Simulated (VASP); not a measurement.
Input:

```
AlMg31O31
1.0
    8.48696     0.00000     0.00000
    0.00000     8.48696     0.00000
    0.00000     0.00000     8.48696
Mg O Al
31 31 1
Direct
  0.50000   0.00000   0.00000
  0.75000   0.25000   0.00000
  0.75000   0.00000   0.25000
  0.00000   0.00000   0.00000
  0.25000   0.25000   0.00000
  0.50444   0.49417   0.00293
  0.75000   0.75000   0.00000
  0.25000   0.00000   0.25000
  0.49707   0.24857   0.25124
  0.75057   0.49570   0.24524
  0.50000   0.00000   0.50000
  0.75000   0.25000   0.50000
  0.75000   0.00000   0.75000
  0.00000   0.50000   0.00000
  0.25000   0.75000   0.00000
  0.00000   0.25000   0.25000
  0.24511   0.50554   0.24637
  0.50056   0.75234   0.25550
  0.00000   0.00000   0.50000
  0.25000   0.25000   0.50000
  0.75000   0.75000   0.50000
  0.25000   0.00000   0.75000
  0.50000   0.25000   0.75000
  0.75000   0.50000   0.75000
  0.00000   0.75000   0.25000
  0.00000   0.50000   0.50000
  0.25000   0.75000   0.50000
  0.00000   0.25000   0.75000
  0.25000   0.50000   0.75000
  0.50000   0.75000   0.75000
  0.00000   0.75000   0.75000
  0.75553   0.25561   0.24945
  0.00000   0.50000   0.25000
  0.00000   0.25000   0.50000
  0.24665   0.24785   0.25496
  0.75372   0.74496   0.25186
  0.00000   0.00000   0.25000
  0.50497   0.24696   0.49950
  0.75323   0.49487   0.50221
  0.00000   0.75000   0.50000
  0.75000   0.25000   0.75000
  0.00000   0.50000   0.75000
  0.00000   0.25000   0.00000
  0.25113   0.75076   0.25545
  0.50000   0.00000   0.25000
  0.25409   0.50201   0.49536
  0.49503   0.74726   0.50178
  0.75000   0.00000   0.50000
  0.25000   0.25000   0.75000
  0.50000   0.50000   0.75000
  0.75000   0.75000   0.75000
  0.00000   0.00000   0.75000
  0.49578   0.24523   0.00072
  0.74848   0.50307   0.99491
  0.00000   0.75000   0.00000
  0.25000   0.00000   0.50000
  0.25000   0.75000   0.75000
  0.50000   0.00000   0.75000
  0.25491   0.50093   0.00475
  0.49563   0.75229   0.99803
  0.75000   0.00000   0.00000
  0.25000   0.00000   0.00000
  0.50201   0.50309   0.49675
```

The numbers are results of PBE GGA, VASP's PBE PAW potentials (set 64) (plane waves; VASP), not measurements. Numerical set-up: PREC = Normal, LREAL = Auto, ISYM = 0, EDIFF = 1E-5, 400 eV cut-off, 1×1×1 Γ-centred mesh, Gaussian smearing of 0.050 eV, potentials Mg O Al. Starting moments (MAGMOM): 63*0.0159. The cell's moment is fixed (NUPDOWN = 1).

The supercell is sampled at Γ alone, which is coarse: total energies, pressure and levels can be off, energies of defects by several tenths of an eV.

Problem. The ions are relaxed. Predict the relaxed structure.

Solution. 
```
AlMg31O31
1.0
    8.48696     0.00000     0.00000
    0.00000     8.48696     0.00000
    0.00000     0.00000     8.48696
Mg O Al
31 31 1
Cartesian
  4.24380   8.48550   0.00464
  6.36902   2.11716   0.00235
  6.36777   8.48496   2.12064
  0.00044   8.48629   0.00062
  2.12046   2.11835   0.00399
  4.24535   4.24124   8.45072
  6.36829   6.36595   0.00275
  2.12018   8.48626   2.12225
  4.24457   2.10833   2.12004
  6.37819   4.24116   2.11831
  4.24475   8.48483   4.24696
  6.37460   2.11290   4.24651
  6.37187   8.48501   6.37180
  0.00148   4.24265   0.00366
  2.11998   6.36758   0.00434
  0.00114   2.11976   2.12009
  2.11163   4.24382   2.11960
  4.24442   6.37556   2.12069
  0.00079   8.48653   4.24628
  2.11563   2.11330   4.24716
  6.37439   6.37089   4.24741
  2.11709   8.48623   6.37273
  4.24505   2.10707   6.37582
  6.37933   4.24118   6.37506
  0.00072   6.36593   2.12079
  0.00161   4.24282   4.24494
  2.11589   6.37184   4.24802
  0.00155   2.11556   6.37087
  2.11104   4.24292   6.37536
  4.24472   6.37642   6.37647
  0.00145   6.36966   6.37155
  6.35708   2.13048   2.12963
  0.00130   4.24277   2.14523
  0.00189   2.14528   4.24217
  2.13277   2.13084   2.13098
  6.35699   6.35391   2.13005
  0.00065   8.48638   2.13048
  4.24543   2.24900   4.24782
  6.23857   4.24138   4.24693
  0.00104   6.34053   4.24308
  6.35910   2.12738   6.36266
  0.00107   4.24246   6.34628
  0.00079   2.13015   0.00535
  2.13232   6.35462   2.13165
  4.24390   8.48560   2.14677
  2.25218   4.24312   4.24799
  4.24484   6.23592   4.24842
  6.34227   8.48519   4.24342
  2.13076   2.12831   6.36413
  4.24587   4.24175   6.24067
  6.35888   6.35553   6.36360
  0.00113   8.48611   6.36026
  4.24433   2.14072   0.00038
  6.34545   4.24146   8.48645
  0.00037   6.35530   0.00567
  2.14661   8.48622   4.24408
  2.13074   6.35729   6.36463
  4.24461   8.48550   6.34739
  2.14390   4.24308   0.00087
  4.24366   6.34283   0.00080
  6.35601   8.48583   0.00561
  2.13161   8.48628   0.00701
  4.24594   4.24138   4.27577
``` The cell ends with 1.00 μB, on the first 30 sites 0.01 0.01 0.01 0.01 0.01 0.01 0.01 0.01 0.01 0.01 0.01 0.01 0.01 0.01 0.01 0.01 0.01 0.01 0.01 0.01 0.01 0.01 0.01 0.01 0.01 0.01 0.01 0.01 0.01 0.01 μB.

Problem. How much energy does the relaxation gain?

Solution. The energy (σ→0) changes by -12.2 meV/atom, in 12 ionic steps.

The cell is a supercell with a defect, built from MgO (rock salt): Al_Mg-vac_O.
